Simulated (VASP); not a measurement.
# Ti7N7O (a cell with a defect) in VASP: relaxation of cell and atoms with PBE

Aim: the relaxation of cell and atoms of Ti7N7O (a cell with a defect) with PBE.

Everything below comes from runs of VASP 6.6.1. Logs are shortened: lines on timing, memory, paths and dates and some standing lists are left out, and cuts for length are marked.

**1. The crystal as given**

The cell holds a defect, 15 atoms: a = 5.996 Å, b = 5.996 Å, c = 5.996 Å, α = 60.00°, β = 60.00°, γ = 60.00°.

The cell was built by a generator and needn't be a form met in nature.

**2. Relaxation of cell and atoms, PBE**

Input file INCAR:

```
SYSTEM = Ti7N7O
  PREC = Accurate
  ENCUT = 600
  EDIFF = 1E-6
  ISMEAR = 1
  SIGMA = 0.2
  LREAL = .FALSE.
  LASPH = .TRUE.
  NELM = 100
  ALGO = Normal
  ISIF = 3
  LWAVE = .FALSE.
  LCHARG = .FALSE.
  GGA = PE
  IBRION = 2
  NSW = 40
  EDIFFG = -0.02
  KPAR = 8
```

Input file KPOINTS:

```
Automatic mesh
0
G
  8 8 8
  0 0 0
```

Input file POSCAR:

```
Ti7N7O
1.0
    0.0000000000      4.2400000000      4.2400000000
    4.2400000000      0.0000000000      4.2400000000
    4.2400000000      4.2400000000      0.0000000000
Ti N O
7 7 1
Direct
    0.0000000000      0.0000000000      0.5000000000
    0.0000000000      0.5000000000      0.0000000000
    1.0000000000      0.5000000000      0.5000000000
    0.5000000000      0.0000000000      0.0000000000
    0.5000000000      1.0000000000      0.5000000000
    0.5000000000      0.5000000000      0.0000000000
    0.5000000000      0.5000000000      0.5000000000
    0.2500000000      0.2500000000      0.7500000000
    0.2500000000      0.7500000000      0.2500000000
    0.2500000000      0.7500000000      0.7500000000
    0.7500000000      0.2500000000      0.2500000000
    0.7500000000      0.2500000000      0.7500000000
    0.7500000000      0.7500000000      0.2500000000
    0.7500000000      0.7500000000      0.7500000000
    0.2500000000      0.2500000000      0.2500000000
```

Potentials or basis: VASP PAW PBE potentials, release 64 (Ti_sv, N, O).

Launch:

```
$ cat potpaw_PBE.64/Ti_sv/POTCAR potpaw_PBE.64/N/POTCAR potpaw_PBE.64/O/POTCAR > POTCAR
$ mpirun -np 8 vasp_std > vasp.out
```

OUTCAR:

```text
SYSTEM = Ti7N7O
   PREC = Accurate
   ENCUT = 600
   EDIFF = 1E-6
   ISMEAR = 1
   LREAL = .FALSE.
   LASPH = .TRUE.
   NELM = 100
   ISIF = 3
   GGA = PE
   IBRION = 2
   NSW = 40
   EDIFFG = -0.02

 ion  position               nearest neighbor table
   1  0.000  0.000  0.500-   9 2.12  10 2.12  11 2.12  12 2.12  14 2.12  15 2.12
   2  0.000  0.500  0.000-   8 2.12  10 2.12  11 2.12  13 2.12  14 2.12  15 2.12
   3  0.000  0.500  0.500-   8 2.12   9 2.12  12 2.12  13 2.12  14 2.12  15 2.12
   4  0.500  0.000  0.000-   8 2.12   9 2.12  12 2.12  13 2.12  14 2.12  15 2.12
   5  0.500  0.000  0.500-   8 2.12  10 2.12  11 2.12  13 2.12  14 2.12  15 2.12
   6  0.500  0.500  0.000-   9 2.12  10 2.12  11 2.12  12 2.12  14 2.12  15 2.12
   7  0.500  0.500  0.500-   8 2.12   9 2.12  10 2.12  11 2.12  12 2.12  13 2.12
   8  0.250  0.250  0.750-   2 2.12   3 2.12   4 2.12   5 2.12   7 2.12
   9  0.250  0.750  0.250-   1 2.12   3 2.12   4 2.12   6 2.12   7 2.12
  10  0.250  0.750  0.750-   1 2.12   2 2.12   5 2.12   6 2.12   7 2.12
  11  0.750  0.250  0.250-   1 2.12   2 2.12   5 2.12   6 2.12   7 2.12
  12  0.750  0.250  0.750-   1 2.12   3 2.12   4 2.12   6 2.12   7 2.12
  13  0.750  0.750  0.250-   2 2.12   3 2.12   4 2.12   5 2.12   7 2.12
  14  0.750  0.750  0.750-   1 2.12   2 2.12   3 2.12   4 2.12   5 2.12   6 2.12
  15  0.250  0.250  0.250-   1 2.12   2 2.12   3 2.12   4 2.12   5 2.12   6 2.12

  LATTYP: Found a face centered cubic cell.
 ALAT       =     8.4800000000

  Lattice vectors:

 A1 = (   0.0000000000,   4.2400000000,   4.2400000000)
 A2 = (   4.2400000000,   0.0000000000,   4.2400000000)
 A3 = (   4.2400000000,   4.2400000000,   0.0000000000)

Analysis of symmetry for initial positions (statically):
=====================================================================
 Subroutine PRICEL returns:
 Original cell was already a primitive cell.

 Routine SETGRP: Setting up the symmetry group for a
 face centered cubic supercell.

 Subroutine GETGRP returns: Found 24 space group operations
 (whereof 24 operations were pure point group operations)
 out of a pool of 48 trial point group operations.

The static configuration has the point symmetry T_d .

Analysis of symmetry for dynamics (positions and initial velocities):
=====================================================================
 Subroutine PRICEL returns:
 Original cell was already a primitive cell.

 Routine SETGRP: Setting up the symmetry group for a
 face centered cubic supercell.

 Subroutine GETGRP returns: Found 24 space group operations
 (whereof 24 operations were pure point group operations)
 out of a pool of 48 trial point group operations.

The dynamic configuration has the point symmetry T_d .

 Subroutine INISYM returns: Found 24 space group operations
 (whereof 24 operations are pure point group operations),
 and found     1 'primitive' translations

----------------------------------------------------------------------------------------

                                     Primitive cell

  volume of cell :     152.4500

  direct lattice vectors                    reciprocal lattice vectors
     0.000000000  4.240000000  4.240000000    -0.117924528  0.117924528  0.117924528
     4.240000000  0.000000000  4.240000000     0.117924528 -0.117924528  0.117924528
     4.240000000  4.240000000  0.000000000     0.117924528  0.117924528 -0.117924528

  length of vectors
     5.996265504  5.996265504  5.996265504     0.204251274  0.204251274  0.204251274

  position of ions in fractional coordinates (direct lattice)
     0.000000000  0.000000000  0.500000000
     0.000000000  0.500000000  0.000000000
     0.000000000  0.500000000  0.500000000
     0.500000000  0.000000000  0.000000000
     0.500000000  0.000000000  0.500000000
     0.500000000  0.500000000  0.000000000
     0.500000000  0.500000000  0.500000000
     0.250000000  0.250000000  0.750000000
     0.250000000  0.750000000  0.250000000
     0.250000000  0.750000000  0.750000000
     0.750000000  0.250000000  0.250000000
     0.750000000  0.250000000  0.750000000
     0.750000000  0.750000000  0.250000000
     0.750000000  0.750000000  0.750000000
     0.250000000  0.250000000  0.250000000

  ion indices of the primitive-cell ions
   primitive index   ion index
                 1           1
                 2           2
                 3           3
[... 91 lines left out ...]
   ISYM   =      2    0-nonsym 1-usesym 2-fastsym
   POTIM  = 0.5000    time-step for ionic-motion
   TEBEG  =    0.0;   TEEND  =   0.0 temperature during run
   PSTRESS=    0.0 pullay stress
   NELECT =     125.0000    total number of electrons
   NUPDOWN=      -1.0000    fix difference up-down
   EMIN   =  10.00;   EMAX   =-10.00  energy-range for DOS
   EFERMI =   0.00;   METHOD = LEGACY
   ISMEAR =     1;   SIGMA  =   0.20  broadening in eV -4-tet -1-fermi 0-gaus
   EFERMI_NEDOS =   21; number of points for ismear=-14 and -15
   IALGO  =     38    algorithm
   IMIX   =      4    mixing-type and parameters
     AMIX     =   0.40;   BMIX     =  1.00
     AMIX_MAG =   1.60;   BMIX_MAG =  1.00
  volume/ion in A,a.u.               =      10.16        68.59
  Fermi-wavevector in a.u.,A,eV,Ry     =   1.532271  2.895573 31.944508  2.347855
  Thomas-Fermi vector in A             =   2.639500
   LORBIT       =      0    0 simple, 1 ext, 2 COOP (PROOUT), +10 PAW based schemes
   GGA     = PE    functional components
   LHFCALC =     F    Hartree Fock is set to
   AEXX    =    0.0000 exact exchange contribution
   IVDW    =     0    specifies the selected vdW correction
   LEPSILON=     F    determine dielectric tensor
   LRPA    =     F    only Hartree local field effects (RPA)
 conjugate gradient relaxation of ions
 non-spin polarized calculation
 Methfessel and Paxton  Order N= 1 SIGMA  =   0.20
  energy-cutoff  :      600.00
  volume of cell :      152.45
 maximum number of plane-waves:      5120
   NGX = 23   NGY = 23   NGZ = 23

--------------------------------------- Ionic step        1  -------------------------------------------

 number of electron     125.0000016 magnetization

 Free energy of the ion-electron system (eV)
  ---------------------------------------------------
  ext. energy  EPLUGINS =         0.00000000
  ---------------------------------------------------
  free energy    TOTEN  =      -143.50257790 eV

  energy without entropy =     -143.49243698  energy(sigma->0) =     -143.49919759

------------------------ aborting loop because EDIFF is reached ----------------------------------------

  FORCE on cell =-STRESS in cart. coord.  units (eV):
  Direction    XX          YY          ZZ          XY          YZ          ZX
  --------------------------------------------------------------------------------------
  -------------------------------------------------------------------------------------
  Total       -5.4598875     -5.4598875     -5.4598875     -0.0000000     -0.0000000      0.0000000
  in kB      -57.3808152    -57.3808152    -57.3808152     -0.0000000     -0.0000000      0.0000000
  external PRESSURE =     -57.3808152 kB  Pullay stress =       0.0000000 kB
[... 85 lines left out ...]
--------------------------------------- Ionic step        3  -------------------------------------------

 number of electron     125.0000010 magnetization

 E-fermi :  10.0496     XC(G=0): -12.6051

 val. band max:       10.0216658901   @ k =  -0.3750   0.2500   0.0000
 cond. band min:      10.1172095616   @ k =   0.1250   0.1250   0.0000
 fundamental gap:      0.0955436714
 Fermi energy:        10.0495936545

 k-point     1 :       0.0000    0.0000    0.0000
  band No.  band energies     occupation
      1     -47.7060      2.00000
      2     -47.6203      2.00000
      3     -47.6203      2.00000
      4     -47.6203      2.00000
      5     -47.5834      2.00000
      6     -47.5834      2.00000
[... 1837 lines left out ...]
     73      12.0540     -0.00000
     74      12.1718     -0.00000

 [... further k-points ...]

 [bands above 74 left out]

------------------------ aborting loop because EDIFF is reached ----------------------------------------

  FORCE on cell =-STRESS in cart. coord.  units (eV):
  Direction    XX          YY          ZZ          XY          YZ          ZX
  --------------------------------------------------------------------------------------
  -------------------------------------------------------------------------------------
  Total        4.7545290      4.7545290      4.7545290     -0.0000000      0.0000000      0.0000000
  in kB       51.8336357     51.8336357     51.8336357     -0.0000000      0.0000000      0.0000000
  external PRESSURE =      51.8336357 kB  Pullay stress =       0.0000000 kB
[... 30 lines left out ...]
  FREE ENERGIE OF THE ION-ELECTRON SYSTEM (eV)
  ---------------------------------------------------
  free  energy   TOTEN  =      -143.8952893241 eV

  energy  without entropy=     -143.9030337897  energy(sigma->0) =     -143.89787081

[... ionic steps 4 to 7 ...]

--------------------------------------- Ionic step        8  -------------------------------------------

 number of electron     125.0000005 magnetization

------------------------ aborting loop because EDIFF is reached ----------------------------------------
[... 93 lines left out ...]
--------------------------------------- Ionic step       10  -------------------------------------------

 number of electron     125.0000006 magnetization

 Free energy of the ion-electron system (eV)
  ---------------------------------------------------
  ext. energy  EPLUGINS =         0.00000000
  ---------------------------------------------------
  free energy    TOTEN  =      -144.00293362 eV

  energy without entropy =     -144.01061483  energy(sigma->0) =     -144.00549402

 E-fermi :   9.6863     XC(G=0): -12.4567

 val. band max:        9.6650708849   @ k =   0.3750   0.2500   0.0000
 cond. band min:       9.7091054378   @ k =   0.5000   0.3750   0.1250
 fundamental gap:      0.0440345529
 Fermi energy:         9.6863467775

 k-point     1 :       0.0000    0.0000    0.0000
  band No.  band energies     occupation
      1     -48.0663      2.00000
      2     -47.9872      2.00000
      3     -47.9872      2.00000
      4     -47.9872      2.00000
      5     -47.9528      2.00000
      6     -47.9528      2.00000
[... 1837 lines left out ...]
     73      11.6414     -0.00000
     74      11.7624     -0.00000

 [... further k-points ...]

 [bands above 74 left out]

------------------------ aborting loop because EDIFF is reached ----------------------------------------

  FORCE on cell =-STRESS in cart. coord.  units (eV):
  Direction    XX          YY          ZZ          XY          YZ          ZX
  --------------------------------------------------------------------------------------
  -------------------------------------------------------------------------------------
  Total        0.0222678      0.0222678      0.0222678      0.0000000      0.0000000      0.0000000
  in kB        0.2368111      0.2368111      0.2368111      0.0000000      0.0000000      0.0000000
  external PRESSURE =       0.2368111 kB  Pullay stress =       0.0000000 kB
[... 30 lines left out ...]
  FREE ENERGIE OF THE ION-ELECTRON SYSTEM (eV)
  ---------------------------------------------------
  free  energy   TOTEN  =      -144.0029336180 eV

  energy  without entropy=     -144.0106148316  energy(sigma->0) =     -144.00549402

 reached required accuracy - stopping structural energy minimisation
```

Wall time 11 min (8 MPI ranks of Intel Xeon Platinum 8488C (Sapphire Rapids), shared host); peak memory 0.59 GiB.

What came out:

```yaml
Free_energy: -144.0029 eV
Relaxed_volume: 10.04 Å³/atom
Relaxed_cell: a = 5.973 Å, b = 5.973 Å, c = 5.973 Å, α = 60.00°, β = 60.00°, γ = 60.00°
Space_group_after_relaxing_to_0.05_Å: F-43m (No. 216)
Energy_gained_by_relaxing: 33.4 meV/atom
Ionic_steps: 10
Pressure_after_relaxing: 0.0 GPa
Largest_force_after_relaxing: 0.006 eV/Å
Band_gap_on_the_k_mesh: none (metal or under the smearing width)
```

Forces in eV/Å, atoms in the order of the input:
```
Ti   0.000  0.000 -0.006
Ti   0.000 -0.006  0.000
Ti   0.006  0.000  0.000
Ti  -0.006  0.000  0.000
Ti   0.000  0.006  0.000
Ti   0.000  0.000  0.006
Ti   0.000  0.000  0.000
N    0.000  0.000  0.000
N    0.000  0.000  0.000
N    0.000  0.000  0.000
N    0.000  0.000  0.000
N    0.000  0.000  0.000
N    0.000  0.000  0.000
N    0.000  0.000  0.000
O    0.000  0.000  0.000
```

Step by step:
```csv
step,energy change (eV),largest force (eV/Å),pressure (GPa),volume (Å³)
1,0.0000,1.3158,-5.74,152.45
2,-0.3004,0.1424,11.07,144.56
3,-0.3927,0.4787,5.18,146.96
4,-0.4730,0.5056,-0.57,151.30
5,-0.4924,0.1998,1.04,149.96
6,-0.4974,0.0923,-1.04,151.18
7,-0.4994,0.0783,-0.34,150.76
8,-0.5002,0.0282,0.18,150.51
9,-0.5002,0.0211,0.12,150.56
10,-0.5004,0.0064,0.02,150.66
```

Final structure:
```yaml
crystal:
  lattice:
    - [0.00000, 4.22330, 4.22330]
    - [4.22330, 0.00000, 4.22330]
    - [4.22330, 4.22330, 0.00000]
  atoms:
    - { symbol: Ti, position: [0.99239, 0.99239, 0.50761] }
    - { symbol: Ti, position: [0.99239, 0.50761, 0.99239] }
    - { symbol: Ti, position: [0.99239, 0.50761, 0.50761] }
    - { symbol: Ti, position: [0.50761, 0.99239, 0.99239] }
    - { symbol: Ti, position: [0.50761, 0.99239, 0.50761] }
    - { symbol: Ti, position: [0.50761, 0.50761, 0.99239] }
    - { symbol: Ti, position: [0.50000, 0.50000, 0.50000] }
    - { symbol: N, position: [0.25667, 0.25667, 0.74333] }
    - { symbol: N, position: [0.25667, 0.74333, 0.25667] }
    - { symbol: N, position: [0.25667, 0.74333, 0.74333] }
    - { symbol: N, position: [0.74333, 0.25667, 0.25667] }
    - { symbol: N, position: [0.74333, 0.25667, 0.74333] }
    - { symbol: N, position: [0.74333, 0.74333, 0.25667] }
    - { symbol: N, position: [0.75000, 0.75000, 0.75000] }
    - { symbol: O, position: [0.25000, 0.25000, 0.25000] }
```

Levels at points of the mesh, in eV from the Fermi level:
```
           k point  band 61  band 62  band 63  band 64  band 65  band 66
(0.00, 0.00, 0.00)    -1.15    -1.15    -1.15     0.23     0.23     0.23
(0.50, 0.00, 0.00)    -0.42    -0.26    -0.26     0.25     0.56     0.56
(0.50, 0.50, 0.00)    -1.74    -0.38     0.95     0.95     1.07     1.07
```

Caveat: an odd number of electrons without spin polarisation forces a metal; a magnetic or distorted state may lie lower; semilocal functionals often make such compounds metallic where correlation or magnetic order opens a gap, which also shifts bond lengths.
